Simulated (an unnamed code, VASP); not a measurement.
# As2S3 (relaxed from arsenic sulfide glass) in two plane-wave programs, part 3 of 3

Wanted: the spread between two codes on one cell, functional and k mesh. Of the first pair: The structure shown is the end of the unnamed-code relaxation below.

VASP 6.6.1 and the unnamed code.

So far. Step 3 (VASP: single point, PBE, cell relaxed in part, pair 1): The run ends at a pressure of -0.04 GPa, with forces up to 0.16 eV/Å. Step 6 (VASP: single point, PBE, start cell, pair 2): The run ends at a pressure of 1.99 GPa, with forces up to 1.7 eV/Å.

## Step 8: unnamed code: relaxation, LDA

Level of this step: the unnamed code beside VASP: Kohn-Sham DFT, plane waves, LDA (unnamed code).

The two programs are compared at the cell with which this relaxation starts, whose forces are those of its first step. The cell compared in this pair holds 1598.53 Å³, against 1282.28 Å³ for the pair before.

The structure compared here is the start of the unnamed-code relaxation; VASP solves that cell, so the two are compared at the walk's first step.

Contents of input.yaml:

```yaml
crystal:
  lattice:
    - [11.81862, 0.0, 0.0]
    - [0.0, 11.27795, 0.0]
    - [0.0, 0.0, 11.99287]
  atoms:
    - { symbol: As, position: [0.23752, 0.87707, 0.27173] }
    - { symbol: As, position: [0.68508, 0.01665, 0.34401] }
    - { symbol: As, position: [0.59294, 0.35573, 0.54318] }
    - { symbol: As, position: [0.22427, 0.71956, 0.54531] }
    - { symbol: As, position: [0.49029, 0.63945, 0.53886] }
    - { symbol: As, position: [0.17507, 0.21496, 0.25586] }
    - { symbol: As, position: [0.97732, 0.18895, 0.75992] }
    - { symbol: As, position: [0.11813, 0.46108, 0.98146] }
    - { symbol: As, position: [0.82931, 0.55537, 0.83659] }
    - { symbol: As, position: [0.46185, 0.07995, 0.9274] }
    - { symbol: As, position: [0.85921, 0.86422, 0.73129] }
    - { symbol: As, position: [0.66181, 0.56424, 0.06463] }
    - { symbol: As, position: [0.10026, 0.46831, 0.56597] }
    - { symbol: As, position: [0.96863, 0.6266, 0.98021] }
    - { symbol: As, position: [0.68262, 0.24884, 0.7083] }
    - { symbol: As, position: [0.58428, 0.39756, 0.82946] }
    - { symbol: As, position: [0.53075, 0.95044, 0.69682] }
    - { symbol: As, position: [0.85847, 0.88427, 0.14016] }
    - { symbol: As, position: [0.10635, 0.01983, 0.17932] }
    - { symbol: As, position: [0.49319, 0.93834, 0.41067] }
    - { symbol: S, position: [0.13204, 0.28084, 0.75896] }
    - { symbol: S, position: [0.55232, 0.74861, 0.38768] }
    - { symbol: S, position: [0.21897, 0.57159, 0.67945] }
    - { symbol: S, position: [0.87424, 0.70805, 0.24368] }
    - { symbol: S, position: [0.8634, 0.32457, 0.6835] }
    - { symbol: S, position: [0.8615, 0.56714, 0.13437] }
    - { symbol: S, position: [0.90449, 0.66576, 0.69928] }
    - { symbol: S, position: [0.46203, 0.75593, 0.69293] }
    - { symbol: S, position: [0.67414, 0.93834, 0.16903] }
    - { symbol: S, position: [0.19176, 0.5039, 0.15414] }
    - { symbol: S, position: [0.98466, 0.92521, 0.59208] }
    - { symbol: S, position: [0.14952, 0.89107, 0.63323] }
    - { symbol: S, position: [0.08354, 0.63431, 0.44739] }
    - { symbol: S, position: [0.66011, 0.54291, 0.57095] }
    - { symbol: S, position: [0.01868, 0.29626, 0.04125] }
    - { symbol: S, position: [0.62157, 0.98624, 0.86297] }
    - { symbol: S, position: [0.00426, 0.30552, 0.21246] }
    - { symbol: S, position: [0.94659, 0.97978, 0.28293] }
    - { symbol: S, position: [0.63517, 0.2092, 0.29843] }
    - { symbol: S, position: [0.15787, 0.19982, 0.44452] }
    - { symbol: S, position: [0.69333, 0.67874, 0.91551] }
    - { symbol: S, position: [0.24531, 0.35146, 0.49088] }
    - { symbol: S, position: [0.40391, 0.97832, 0.24502] }
    - { symbol: S, position: [0.44339, 0.26328, 0.82226] }
    - { symbol: S, position: [0.35037, 0.98302, 0.81469] }
    - { symbol: S, position: [0.22588, 0.78995, 0.09847] }
    - { symbol: S, position: [0.67233, 0.37332, 0.00339] }
    - { symbol: S, position: [0.30935, 0.62826, 0.10573] }
    - { symbol: S, position: [0.72108, 0.90345, 0.61159] }
    - { symbol: S, position: [0.72857, 0.30113, 0.41437] }
kpoints:
  mp_grid: { grid: [1, 1, 1] }
hamiltonian:
  xc: lda
scf:
  occupations: { method: fermi_dirac, width: 0.05 }
output:
  forces: true
  stress: true
relax:
  f_tol: 0.04
  max_steps: 60
  cell: { stress_tol: 0.1, fix: [alpha, beta, gamma] }
```

Command:

```bash
$ dft run input.yaml --threads 8 --pin off --max-ram 15360MiB --backend cpu --events-out ev --progress --plain --runs-dir out
```

Numbers of over 12 decimals in the logs are rounded to 6 here.

The program printed:

```text
[...]
Crystal: 50 atoms, lattice volume = 1598.527 Å³
Basis set: ecut = 420 eV, 31223 PW (Γ)
Bands: 290, of which v1, the nominal top of the filled ones, is band 240 counted from 1 (239 counted from 0)
Symmetry: 1 space group operations
[...]
k-points: 1
[...]
- { symbol: S, position: [0.922804, 0.590831, 0.134948] }
    - { symbol: S, position: [0.793491, 0.708976, 0.662495] }
    - { symbol: S, position: [0.460807, 0.724774, 0.735995] }
[...]
- { symbol: S, position: [0.646116, 0.399831, 0.071022] }
    - { symbol: S, position: [0.374729, 0.606395, 0.045236] }
    - { symbol: S, position: [0.647402, 0.984775, 0.607778] }
    - { symbol: S, position: [0.773687, 0.246921, 0.469590] }
[key lines of the parts left out:]
SCF converged after 7 iterations
Free energy (F): -121558.343766 eV
Fermi energy:    6.109059 eV
P = ⅓ Tr σ = -0.0083 GPa (-0.083 kbar)
```

Wall time 96 s (8 threads of Intel Xeon 6975P-C (Granite Rapids), shared host); peak memory 1.6 GiB.

## Step 9: VASP: single point, LDA, start cell

The same cell, functional (in two slightly different forms), mesh and smearing now go to VASP, with its own data sets.

Contents of INCAR:

```
SYSTEM = As2S3
PREC = Accurate
ENCUT = 400
EDIFF = 1E-06
NELM = 120
ISMEAR = -1
SIGMA = 0.05
LREAL = Auto
ALGO = Normal
GGA = PW92
NBANDS = 176
LORBIT = 11
LWAVE = .FALSE.
LCHARG = .FALSE.
ISIF = 2
LASPH = .TRUE.
GGA_COMPAT = .FALSE.
EFERMI = MIDGAP
NCORE = 2
```

Contents of POSCAR:

```
As2S3
1.0
   11.8186200000      0.0000000000      0.0000000000
    0.0000000000     11.2779500000      0.0000000000
    0.0000000000      0.0000000000     11.9928700000
As S
20 30
Direct
    0.2375235011      0.8770742910      0.2717281185
    0.6850799840      0.0166519625      0.3440127342
    0.5929372465      0.3557295430      0.5431810734
    0.2242732231      0.7195633958      0.5453073368
    0.4902941291      0.6394513187      0.5388618404
    0.1750712012      0.2149592789      0.2558603570
    0.9773222254      0.1889527795      0.7599181847
    0.1181271587      0.4610767028      0.9814581497
    0.8293100210      0.5553668885      0.8365887398
    0.4618474915      0.0799524736      0.9274010308
    0.8592119892      0.8642173445      0.7312928432
    0.6618116159      0.5642426150      0.0646300677
    0.1002570520      0.4683120603      0.5659696136
    0.9686325476      0.6266032391      0.9802074066
    0.6826177676      0.2488395497      0.7083041841
    0.5842814136      0.3975633870      0.8294595039
    0.5307472446      0.9504386879      0.6968223620
    0.8584674014      0.8842741810      0.1401582774
    0.1063491338      0.0198262982      0.1793232145
    0.4931878680      0.9383442913      0.4106690058
    0.1320374122      0.2808400463      0.7589592816
    0.5523233677      0.7486112281      0.3876803467
    0.2189680352      0.5715932417      0.6794537087
    0.8742391244      0.7080542120      0.2436781187
    0.8634002955      0.3245713982      0.6834977783
    0.8614965199      0.5671420781      0.1343715057
    0.9044880028      0.6657592914      0.6992821568
    0.4620336384      0.7559263873      0.6929283816
    0.6741396204      0.9383442913      0.1690337676
    0.1917567364      0.5039036350      0.1541415858
    0.9846581073      0.9252124721      0.5920767923
    0.1495183025      0.8910661955      0.6332262419
    0.0835376719      0.6343085401      0.4473908247
    0.6601109097      0.5429089507      0.5709475713
    0.0186823842      0.2962595152      0.0412495091
    0.6215700310      0.9862430672      0.8629710820
    0.0042559960      0.3055165167      0.2124595697
    0.9465910572      0.9797791265      0.2829264388
    0.6351672192      0.2091958202      0.2984273156
    0.1578695313      0.1998235495      0.4445224538
    0.6933296781      0.6787403739      0.9155106326
    0.2453078278      0.3514557167      0.4908833332
    0.4039134857      0.9783160947      0.2450205831
    0.4433935603      0.2632836641      0.8222635616
    0.3503708555      0.9830155303      0.8146923964
    0.2258808558      0.7899485279      0.0984668390
    0.6723289183      0.3733213926      0.0033936831
    0.3093508379      0.6282613418      0.1057294876
    0.7210824952      0.9034531985      0.6115883854
    0.7285706791      0.3011274212      0.4143712056
```

Contents of KPOINTS:

```
Automatic mesh
0
Gamma
1 1 1
0 0 0
```

Potentials, in the order of the species: As and S (LDA family, release 64).

Command:

```bash
$ mpirun -np 8 vasp_gam
```

The program printed:

```text
[banner, memory and clock lines left out]
running    8 mpi-ranks, on    1 nodes
[...]
|                                                                             |
|               ----> ADVICE to this user running VASP <----                  |
|                                                                             |
|     You enforced a specific xc type in the INCAR file but a different       |
|     [... a line on the potential file left out ...]
|     I HOPE YOU KNOW WHAT YOU ARE DOING!                                     |
|                                                                             |

 LDA part: xc-table for (Slater(with rela. corr.)+PW92), standard interpolation
 POSCAR, INCAR and KPOINTS ok, starting setup
[...]
entering main loop
       N       E                     dE             d eps       ncg     rms          rms(c)
DAV:   1     0.206446750291E+04    0.20645E+04   -0.10774E+05   352   0.113E+03
DAV:   2     0.145599653697E+02   -0.20499E+04   -0.19666E+04   480   0.231E+02
DAV:   3    -0.239135400866E+03   -0.25370E+03   -0.25031E+03   400   0.878E+01
DAV:   4    -0.250334584249E+03   -0.11199E+02   -0.11093E+02   472   0.197E+01
[...]
DAV:  18    -0.244350221181E+03   -0.37516E-05   -0.26675E-06   304   0.446E-03    0.729E-03
DAV:  19    -0.244350222645E+03   -0.14640E-05   -0.35306E-06   344   0.314E-03    0.378E-03
DAV:  20    -0.244350223279E+03   -0.63477E-06   -0.69481E-07   240   0.192E-03
   1 F= -.24435022E+03 E0= -.24435021E+03  d E =-.217802E-04
```

Hardware: 8 MPI ranks of Intel Xeon Platinum 8259CL at 2.50GHz (Skylake/Cascade Lake), shared host.

From OUTCAR (step 9):

```text
  Total      -26.7430759    -27.9820206    -25.5365276      0.1454006     -2.5279060     -0.4134293
  in kB      -26.8041401    -28.0459138    -25.5948368      0.1457326     -2.5336781     -0.4143733
  external PRESSURE =     -26.8149635 kB  Pullay stress =       0.0000000 kB

 POSITION                                       TOTAL-FORCE (eV/Angst)
 -----------------------------------------------------------------------------------
      2.80720      9.89160      3.25880         0.064124      0.080998     -0.220106
      8.09670      0.18780      4.12570        -0.138295      0.029370     -0.192051
      7.00770      4.01190      6.51430         0.328243      0.112128      0.061508
      2.65060      8.11520      6.53980        -0.149149     -0.093510      0.088457
      5.79460      7.21170      6.46250         0.140490      0.165684      0.072393
      2.06910      2.42430      3.06850        -0.311956     -0.042013      0.143702
     11.55060      2.13100      9.11360         0.091644      0.289940     -0.123614
      1.39610      5.20000     11.77050        -0.144496     -0.010605      0.227360
      9.80130      6.26340     10.03310        -0.015578      0.202528     -0.011816
      5.45840      0.90170     11.12220         0.046446     -0.131340     -0.383722
     10.15470      9.74660      8.77030        -0.075060     -0.096070     -0.276285
      7.82170      6.36350      0.77510         0.253570     -0.069509     -0.291566
      1.18490      5.28160      6.78760         0.227214      0.083508      0.037352
     11.44790      7.06680     11.75550        -0.162022     -0.207319      0.114928
[...]
-----------------------------------------------------------------------------------
    total drift:                                0.020271      0.021441      0.020837

  FREE ENERGIE OF THE ION-ELECTRON SYSTEM (eV)
  ---------------------------------------------------
  free  energy   TOTEN  =      -244.3502232795 eV

  energy  without entropy=     -244.3502014992  energy(sigma->0) =     -244.35021239

[... 1 part as in an earlier step ...]

[... 2 further parts left out ...]
[key lines of the parts left out:]
E-fermi :   1.2940
```

The run ends at a pressure of -2.68 GPa, with forces up to 0.54 eV/Å.

## Step 10: Side by side

What differs besides the data sets and the points named for the pairs above, as far as they apply: the data sets hold 480 valence electrons in the unnamed code (on its default PAW (the set named soft_2) files) and 280 in VASP; VASP's log shows a relativistic correction to its local exchange, the unnamed code's none. Total energies have different zeros and are not compared.

Forces on 9 of the 50 atoms, those with the largest forces and the largest differences (eV/Å; atoms numbered as in POSCAR):

```csv
atom,"unnamed code x, y, z","VASP x, y, z"
As10,"0.046, -0.136, -0.414","0.046, -0.131, -0.384"
S31,"0.077, -0.151, 0.229","0.203, -0.173, 0.244"
S32,"-0.150, -0.120, -0.131","-0.278, -0.095, -0.155"
S35,"0.131, 0.248, 0.222","0.116, 0.241, 0.349"
S37,"0.296, -0.082, -0.261","0.289, -0.083, -0.382"
S39,"0.233, -0.129, 0.283","0.290, -0.054, 0.363"
S40,"0.138, 0.272, -0.200","0.186, 0.366, -0.150"
S42,"-0.384, -0.093, 0.045","-0.427, -0.192, 0.003"
S48,"-0.406, 0.064, 0.059","-0.532, 0.073, 0.088"
```

The forces differ by 40 meV/Å r.m.s., which is 21.2 % of the r.m.s. force of 0.189 eV/Å (both taken over all components).

## Step 11: Summary of results

* r.m.s. force difference (single point, PBE, cell relaxed in part, pair 1): 39 meV/Å
* r.m.s. force difference (single point, PBE, start cell, pair 2): 8.9 % of the r.m.s. force
* r.m.s. force difference (single point, LDA, start cell): 40 meV/Å

In words: The r.m.s. force difference is 40 meV/Å (single point, LDA, start cell), beyond the 12 meV/Å picked in this series as the mark of a large difference. The data sets hold unlike numbers of valence electrons (480 in the unnamed code and 280 in VASP), so part of the differences may come from the potentials. What causes the difference of the single point, PBE, cell relaxed in part, pair 1 pair stays open here; the unnamed code's own log doubts the convergence of this run. What causes the difference of the single point, PBE, start cell, pair 2 pair stays open here. What causes the difference of the single point, LDA, start cell pair stays open here. 3 further pairs of this series are not shown here. How closely two codes agree says nothing of how well the functional describes the real material.

[Lines on the potential files, build, host, timing and source positions are cut from VASP's logs without a mark.]

[Logs are printed without paths, hosts, clocks, repeated set-up lines and the standing remarks that a program may print on its own settings, such as how far it seeks lower states.]

[Hosts, paths, dates, database ids (printed as entryN), source tags and the programs' standing remarks are cut or masked in the printed files.]

[VASP runs that did not converge can be left out without a line of their own.]
